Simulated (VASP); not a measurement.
Level of theory: revPBE GGA, VASP's PBE PAW potentials (set 64) (plane waves; VASP).

Input for VASP

File POSCAR:
```
Li2Se
1
    0.0000000000     3.0071002700     3.0071002700
    3.0071002700     0.0000000000     3.0071002700
    3.0071002700     3.0071002700     0.0000000000
Li Se
2 1
Direct
  0.2500000000   0.2500000000   0.2500000000
  0.7500000000   0.7500000000   0.7500000000
  0.0000000000   0.0000000000   0.0000000000
```

### INCAR
```
ALGO  =  Normal
EDIFF  =  1E-7
ENCUT  =  520
GGA  =  RE
ISIF  =  2
ISMEAR  =  0
LASPH  =  .TRUE.
LCHARG  =  .FALSE.
LMAXMIX  =  4
LREAL  =  .FALSE.
LWAVE  =  .FALSE.
NELM  =  100
PREC  =  Accurate
SIGMA  =  0.05
SYSTEM  =  Li2Se
```

File KPOINTS:
```
Automatic mesh
0
Gamma
6 6 6
0 0 0
```

POTCAR, in this order: Li_sv Se (PBE.64 set). Program: vasp_std.

Output of the run:

OSZICAR:
```
       N       E                     dE             d eps       ncg     rms          rms(c)
DAV:   1     0.388153992372E+02    0.38815E+02   -0.59165E+03   320   0.115E+03
DAV:   2    -0.355559699379E+01   -0.42371E+02   -0.40083E+02   378   0.187E+02
DAV:   3    -0.105417729733E+02   -0.69862E+01   -0.69684E+01   578   0.550E+01
DAV:   4    -0.107557520108E+02   -0.21398E+00   -0.21378E+00   454   0.129E+01
DAV:   5    -0.107608019521E+02   -0.50499E-02   -0.50495E-02   494   0.159E+00    0.284E+00
DAV:   6    -0.105927807272E+02    0.16802E+00   -0.31030E-01   350   0.255E+00    0.181E+00
DAV:   7    -0.105878521593E+02    0.49286E-02   -0.16077E-01   436   0.206E+00    0.767E-01
DAV:   8    -0.106003278318E+02   -0.12476E-01   -0.26886E-02   390   0.108E+00    0.210E-01
DAV:   9    -0.106006646689E+02   -0.33684E-03   -0.13543E-03   438   0.222E-01    0.964E-02
DAV:  10    -0.106012928743E+02   -0.62821E-03   -0.14104E-03   344   0.220E-01    0.444E-02
DAV:  11    -0.106013113878E+02   -0.18514E-04   -0.77114E-05   430   0.550E-02    0.216E-02
DAV:  12    -0.106013174251E+02   -0.60373E-05   -0.31569E-05   338   0.336E-02    0.286E-03
DAV:  13    -0.106013170843E+02    0.34081E-06   -0.50180E-07   498   0.474E-03    0.419E-04
DAV:  14    -0.106013173165E+02   -0.23216E-06   -0.14337E-07   352   0.249E-03    0.138E-03
DAV:  15    -0.106013170736E+02    0.24287E-06   -0.17799E-08   262   0.937E-04    0.897E-05
DAV:  16    -0.106013170725E+02    0.10750E-08   -0.22394E-09   180   0.409E-04
   1 F= -.10601317E+02 E0= -.10601317E+02  d E =-.123367E-13
```

### OUTCAR
```
------------------------ aborting loop because EDIFF is reached ----------------------------------------
  FORCE on cell =-STRESS in cart. coord.  units (eV):
  Direction    XX          YY          ZZ          XY          YZ          ZX
  --------------------------------------------------------------------------------------
  Total        0.3594289      0.3594289      0.3594289     -0.0000000      0.0000000     -0.0000000
  in kB       10.5888754     10.5888754     10.5888754     -0.0000000      0.0000000     -0.0000000
  external PRESSURE =      10.5888754 kB  Pullay stress =       0.0000000 kB
  volume of cell :       54.38
      direct lattice vectors                 reciprocal lattice vectors
     0.000000000  3.007100270  3.007100270    -0.166273139  0.166273139  0.166273139
     3.007100270  0.000000000  3.007100270     0.166273139 -0.166273139  0.166273139
     3.007100270  3.007100270  0.000000000     0.166273139  0.166273139 -0.166273139
 POSITION                                       TOTAL-FORCE (eV/Angst)
 -----------------------------------------------------------------------------------
      1.50355      1.50355      1.50355         0.000000      0.000000      0.000000
      4.51065      4.51065      4.51065        -0.000000     -0.000000     -0.000000
      0.00000      0.00000      0.00000        -0.000000     -0.000000     -0.000000
 -----------------------------------------------------------------------------------
    total drift:                                0.000000     -0.000000      0.000000
  FREE ENERGIE OF THE ION-ELECTRON SYSTEM (eV)
  ---------------------------------------------------
  free  energy   TOTEN  =       -10.6013170725 eV

  energy  without entropy=      -10.6013170725  energy(sigma->0) =      -10.60131707
```
(Selected blocks of OUTCAR.)

The compound is Li2Se in the antifluorite structure. This cell is one point of a volume scan, at 0.97 of the reference volume.
